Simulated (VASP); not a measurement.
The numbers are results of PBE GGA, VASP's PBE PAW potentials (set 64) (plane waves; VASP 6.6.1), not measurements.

A VASP calculation is set up with these files.

### INCAR
```
SYSTEM = Ir
PREC = Accurate
ENCUT = 400
EDIFF = 1E-7
NELM = 100
ALGO = Normal
LREAL = .FALSE.
LASPH = .TRUE.
ISMEAR = 1
SIGMA = 0.1
GGA = PE
LMAXMIX = 6
LWAVE = .FALSE.
LCHARG = .FALSE.
IBRION = 6
NFREE = 2
POTIM = 0.015
NSW = 1
ISIF = 2
LPHON_DISPERSION = .TRUE.
```

File KPOINTS:
```
Automatic mesh
0
Gamma
3 3 3
0 0 0
```

**QPOINTS**
```
k-points along high-symmetry lines
13
Line-mode
Cartesian
  0.000000   0.000000   0.000000 ! GAMMA
  0.000000   0.256550   0.000000 ! X

  0.000000   0.256550   0.000000 ! X
  0.064138   0.256550   0.064138 ! U

  0.192413   0.192413  -0.000000 ! K
  0.000000   0.000000   0.000000 ! GAMMA

  0.000000   0.000000   0.000000 ! GAMMA
  0.128275   0.128275   0.128275 ! L

  0.128275   0.128275   0.128275 ! L
  0.128275   0.256550  -0.000000 ! W

  0.128275   0.256550  -0.000000 ! W
  0.000000   0.256550   0.000000 ! X
```

File POSCAR:
```
Ir
1
    0.0000000000     7.7957419460     7.7957419460
    7.7957419460     0.0000000000     7.7957419460
    7.7957419460     7.7957419460     0.0000000000
Ir
64
Direct
  0.0000000000   0.0000000000   0.0000000000
  0.0000000000   0.0000000000   0.2500000000
  0.0000000000   0.0000000000   0.5000000000
  0.0000000000   0.0000000000   0.7500000000
  0.0000000000   0.2500000000   0.0000000000
  0.0000000000   0.2500000000   0.2500000000
  0.0000000000   0.2500000000   0.5000000000
  0.0000000000   0.2500000000   0.7500000000
  0.0000000000   0.5000000000   0.0000000000
  0.0000000000   0.5000000000   0.2500000000
  0.0000000000   0.5000000000   0.5000000000
  0.0000000000   0.5000000000   0.7500000000
  0.0000000000   0.7500000000   0.0000000000
  0.0000000000   0.7500000000   0.2500000000
  0.0000000000   0.7500000000   0.5000000000
  0.0000000000   0.7500000000   0.7500000000
  0.2500000000   0.0000000000   0.0000000000
  0.2500000000   0.0000000000   0.2500000000
  0.2500000000   0.0000000000   0.5000000000
  0.2500000000   0.0000000000   0.7500000000
  0.2500000000   0.2500000000   0.0000000000
  0.2500000000   0.2500000000   0.2500000000
  0.2500000000   0.2500000000   0.5000000000
  0.2500000000   0.2500000000   0.7500000000
  0.2500000000   0.5000000000   0.0000000000
  0.2500000000   0.5000000000   0.2500000000
  0.2500000000   0.5000000000   0.5000000000
  0.2500000000   0.5000000000   0.7500000000
  0.2500000000   0.7500000000   0.0000000000
  0.2500000000   0.7500000000   0.2500000000
  0.2500000000   0.7500000000   0.5000000000
  0.2500000000   0.7500000000   0.7500000000
  0.5000000000   0.0000000000   0.0000000000
  0.5000000000   0.0000000000   0.2500000000
  0.5000000000   0.0000000000   0.5000000000
  0.5000000000   0.0000000000   0.7500000000
  0.5000000000   0.2500000000   0.0000000000
  0.5000000000   0.2500000000   0.2500000000
  0.5000000000   0.2500000000   0.5000000000
  0.5000000000   0.2500000000   0.7500000000
  0.5000000000   0.5000000000   0.0000000000
  0.5000000000   0.5000000000   0.2500000000
  0.5000000000   0.5000000000   0.5000000000
  0.5000000000   0.5000000000   0.7500000000
  0.5000000000   0.7500000000   0.0000000000
  0.5000000000   0.7500000000   0.2500000000
  0.5000000000   0.7500000000   0.5000000000
  0.5000000000   0.7500000000   0.7500000000
  0.7500000000   0.0000000000   0.0000000000
  0.7500000000   0.0000000000   0.2500000000
  0.7500000000   0.0000000000   0.5000000000
  0.7500000000   0.0000000000   0.7500000000
  0.7500000000   0.2500000000   0.0000000000
  0.7500000000   0.2500000000   0.2500000000
  0.7500000000   0.2500000000   0.5000000000
  0.7500000000   0.2500000000   0.7500000000
  0.7500000000   0.5000000000   0.0000000000
  0.7500000000   0.5000000000   0.2500000000
  0.7500000000   0.5000000000   0.5000000000
  0.7500000000   0.5000000000   0.7500000000
  0.7500000000   0.7500000000   0.0000000000
  0.7500000000   0.7500000000   0.2500000000
  0.7500000000   0.7500000000   0.5000000000
  0.7500000000   0.7500000000   0.7500000000
```

POTCAR, in this order: Ir (PBE.64 set). Program: vasp_std.

Output

### OSZICAR
```
       N       E                     dE             d eps       ncg     rms          rms(c)
DAV:   1     0.578948822715E+04    0.57895E+04   -0.21313E+05  2760   0.136E+03
DAV:   2    -0.116472740287E+03   -0.59060E+04   -0.57347E+04  2760   0.484E+02
DAV:   3    -0.564025111348E+03   -0.44755E+03   -0.39347E+03  3511   0.123E+02
DAV:   4    -0.602779583323E+03   -0.38754E+02   -0.36824E+02  4016   0.337E+01
DAV:   5    -0.604149098223E+03   -0.13695E+01   -0.13331E+01  3712   0.548E+00    0.107E+02
DAV:   6    -0.572669284236E+03    0.31480E+02   -0.67724E+01  3408   0.213E+01    0.429E+01
DAV:   7    -0.567432090599E+03    0.52372E+01   -0.22657E+01  3760   0.114E+01    0.118E+01
DAV:   8    -0.567100271573E+03    0.33182E+00   -0.42081E-01  3736   0.132E+00    0.200E+00
DAV:   9    -0.567069105843E+03    0.31166E-01   -0.11085E-01  3168   0.963E-01    0.142E-01
DAV:  10    -0.567069843622E+03   -0.73778E-03   -0.29620E-03  4248   0.110E-01    0.134E-01
DAV:  11    -0.567069932208E+03   -0.88586E-04   -0.22417E-04  3880   0.306E-02    0.340E-03
DAV:  12    -0.567069930990E+03    0.12178E-05   -0.65566E-06  3608   0.355E-03    0.236E-03
DAV:  13    -0.567069929278E+03    0.17120E-05   -0.35560E-07  2376   0.942E-04    0.908E-04
DAV:  14    -0.567069929327E+03   -0.49520E-07   -0.52037E-08  1831   0.656E-04
   1 F= -.56706993E+03 E0= -.56708808E+03  d E =0.544506E-01
 Found     1 degrees of freedom:
       N       E                     dE             d eps       ncg     rms          rms(c)
DAV:   1    -0.567067280188E+03    0.26491E-02   -0.93706E-01  4204   0.135E+00    0.115E-01
DAV:   2    -0.567068497382E+03   -0.12172E-02   -0.12271E-02  5118   0.252E-01    0.144E-01
DAV:   3    -0.567068446182E+03    0.51199E-04   -0.69093E-04  6232   0.806E-02    0.931E-02
DAV:   4    -0.567068402805E+03    0.43378E-04   -0.86709E-05  6120   0.313E-02    0.879E-02
DAV:   5    -0.567068375588E+03    0.27216E-04   -0.22513E-04  6296   0.451E-02    0.710E-02
DAV:   6    -0.567068332587E+03    0.43001E-04   -0.14390E-04  6640   0.473E-02    0.261E-02
DAV:   7    -0.567068327819E+03    0.47677E-05   -0.35967E-05  6576   0.238E-02    0.128E-02
DAV:   8    -0.567068326585E+03    0.12340E-05   -0.58130E-06  6359   0.936E-03    0.700E-03
DAV:   9    -0.567068326251E+03    0.33357E-06   -0.15336E-06  6328   0.506E-03    0.440E-03
DAV:  10    -0.567068326174E+03    0.77547E-07   -0.89730E-07  5472   0.292E-03
   2 F= -.56706833E+03 E0= -.56708646E+03  d E =0.544048E-01
       N       E                     dE             d eps       ncg     rms          rms(c)
DAV:   1    -0.567064442503E+03    0.38837E-02   -0.33351E+00  4172   0.238E+00    0.258E-01
DAV:   2    -0.567069139243E+03   -0.46967E-02   -0.47646E-02  5469   0.508E-01    0.311E-01
DAV:   3    -0.567068779925E+03    0.35932E-03   -0.24517E-03  6384   0.181E-01    0.182E-01
DAV:   4    -0.567068586175E+03    0.19375E-03   -0.49689E-04  6280   0.790E-02    0.168E-01
DAV:   5    -0.567068510428E+03    0.75747E-04   -0.81431E-04  6432   0.926E-02    0.139E-01
DAV:   6    -0.567068361493E+03    0.14894E-03   -0.54518E-04  6680   0.918E-02    0.580E-02
DAV:   7    -0.567068331255E+03    0.30238E-04   -0.14510E-04  6592   0.492E-02    0.223E-02
DAV:   8    -0.567068328829E+03    0.24265E-05   -0.27665E-05  6383   0.191E-02    0.159E-02
DAV:   9    -0.567068326393E+03    0.24363E-05   -0.82910E-06  6600   0.120E-02    0.752E-03
DAV:  10    -0.567068326433E+03   -0.40083E-07   -0.28594E-06  6240   0.604E-03    0.530E-03
DAV:  11    -0.567068326175E+03    0.25772E-06   -0.93364E-07  5640   0.431E-03    0.266E-03
DAV:  12    -0.567068326118E+03    0.56614E-07   -0.15092E-07  2438   0.187E-03
   3 F= -.56706833E+03 E0= -.56708646E+03  d E =0.544048E-01
```

File OUTCAR:
```
------------------------ aborting loop because EDIFF is reached ----------------------------------------
  FORCE on cell =-STRESS in cart. coord.  units (eV):
  Direction    XX          YY          ZZ          XY          YZ          ZX
  --------------------------------------------------------------------------------------
  Total      -40.7120182    -40.7175867    -40.7175867      0.0000000      0.0000000      0.0000000
  in kB      -68.8384139    -68.8478293    -68.8478293      0.0000000      0.0000000      0.0000000
  external PRESSURE =     -68.8446909 kB  Pullay stress =       0.0000000 kB
  volume of cell :      947.55
      direct lattice vectors                 reciprocal lattice vectors
     0.000000000  7.795741946  7.795741946    -0.064137577  0.064137577  0.064137577
     7.795741946  0.000000000  7.795741946     0.064137577 -0.064137577  0.064137577
     7.795741946  7.795741946  0.000000000     0.064137577  0.064137577 -0.064137577
 POSITION                                       TOTAL-FORCE (eV/Angst)
 -----------------------------------------------------------------------------------
     -0.01500      0.00000      0.00000         0.213872      0.000000      0.000000
      1.94894      1.94894      0.00000        -0.019941     -0.019621      0.000000
      3.89787      3.89787      0.00000        -0.004422     -0.004304      0.000000
      5.84681      5.84681      0.00000        -0.021265     -0.021169      0.000000
      1.94894      0.00000      1.94894        -0.019941      0.000000     -0.019621
      3.89787      1.94894      1.94894        -0.002031     -0.001472     -0.001472
      5.84681      3.89787      1.94894        -0.000973     -0.001499      0.000632
      7.79574      5.84681      1.94894         0.001806      0.000247     -0.000247
      3.89787      0.00000      3.89787        -0.004422      0.000000     -0.004304
      5.84681      1.94894      3.89787        -0.000973      0.000632     -0.001499
      7.79574      3.89787      3.89787        -0.000285      0.000000     -0.000000
      9.74468      5.84681      3.89787        -0.000886      0.000639     -0.001553
      5.84681      0.00000      5.84681        -0.021265      0.000000     -0.021169
      7.79574      1.94894      5.84681         0.001806     -0.000247      0.000247
      9.74468      3.89787      5.84681        -0.000886     -0.001553      0.000639
     11.69361      5.84681      5.84681        -0.001992     -0.001573     -0.001573
      0.00000      1.94894      1.94894         0.001806     -0.000247     -0.000247
      1.94894      3.89787      1.94894        -0.000886     -0.001553     -0.000639
      3.89787      5.84681      1.94894        -0.001992     -0.001573      0.001573
      5.84681      7.79574      1.94894        -0.021265      0.000000      0.021169
      1.94894      1.94894      3.89787        -0.000886     -0.000639     -0.001553
      3.89787      3.89787      3.89787        -0.001774      0.000000      0.000000
      5.84681      5.84681      3.89787        -0.000973     -0.000632      0.001499
      7.79574      7.79574      3.89787         0.004198      0.000000     -0.000036
      3.89787      1.94894      5.84681        -0.001992      0.001573     -0.001573
      5.84681      3.89787      5.84681        -0.000973      0.001499     -0.000632
      7.79574      5.84681      5.84681         0.000411     -0.000033     -0.000033
      9.74468      7.79574      5.84681         0.000132      0.000000     -0.001165
      5.84681      1.94894      7.79574        -0.021265      0.021169      0.000000
      7.79574      3.89787      7.79574         0.004198     -0.000036      0.000000
      9.74468      5.84681      7.79574         0.000132     -0.001165      0.000000
     11.69361      7.79574      7.79574        -0.011016      0.000000      0.000000
      0.00000      3.89787      3.89787        -0.000285      0.000000      0.000000
      1.94894      5.84681      3.89787        -0.000886      0.000639      0.001553
      3.89787      7.79574      3.89787        -0.004422      0.000000      0.004304
      5.84681      9.74468      3.89787        -0.000973      0.000632      0.001499
      1.94894      3.89787      5.84681        -0.000886      0.001553      0.000639
      3.89787      5.84681      5.84681        -0.002031      0.001472      0.001472
      5.84681      7.79574      5.84681         0.000098      0.000000      0.001119
      7.79574      9.74468      5.84681         0.000411      0.000033     -0.000033
      3.89787      3.89787      7.79574        -0.004422      0.004304      0.000000
      5.84681      5.84681      7.79574         0.000098      0.001119      0.000000
      7.79574      7.79574      7.79574        -0.000959      0.000000      0.000000
      9.74468      9.74468      7.79574         0.000132      0.001165      0.000000
      5.84681      3.89787      9.74468        -0.000973      0.001499      0.000632
      7.79574      5.84681      9.74468         0.000411     -0.000033      0.000033
      9.74468      7.79574      9.74468         0.000132      0.000000      0.001165
     11.69361      9.74468      9.74468        -0.001992      0.001573      0.001573
      0.00000      5.84681      5.84681         0.001806      0.000247      0.000247
      1.94894      7.79574      5.84681        -0.019941      0.000000      0.019621
      3.89787      9.74468      5.84681        -0.002031     -0.001472      0.001472
      5.84681     11.69361      5.84681        -0.000973     -0.001499     -0.000632
      1.94894      5.84681      7.79574        -0.019941      0.019621      0.000000
      3.89787      7.79574      7.79574        -0.010882      0.000000      0.000000
      5.84681      9.74468      7.79574         0.000098     -0.001119      0.000000
      7.79574     11.69361      7.79574         0.004198      0.000036      0.000000
      3.89787      5.84681      9.74468        -0.002031      0.001472     -0.001472
      5.84681      7.79574      9.74468         0.000098      0.000000     -0.001119
      7.79574      9.74468      9.74468         0.000411      0.000033      0.000033
      9.74468     11.69361      9.74468        -0.000886      0.001553     -0.000639
      5.84681      5.84681     11.69361        -0.000973     -0.000632     -0.001499
      7.79574      7.79574     11.69361         0.004198      0.000000      0.000036
      9.74468      9.74468     11.69361        -0.000886     -0.000639      0.001553
     11.69361     11.69361     11.69361        -0.001774      0.000000      0.000000
 -----------------------------------------------------------------------------------
    total drift:                                0.000103     -0.000000     -0.000000
  FREE ENERGIE OF THE ION-ELECTRON SYSTEM (eV)
  ---------------------------------------------------
  free  energy   TOTEN  =      -567.0683261184 eV

  energy  without entropy=     -567.1227308901  energy(sigma->0) =     -567.08646104
```
(Selected blocks of OUTCAR.)

The cell is a 4×4×4 supercell, built from Ir (fcc) with its volume stretched to 1.02 times the equilibrium one, as one point of a series of phonons against volume; hence the negative pressure.
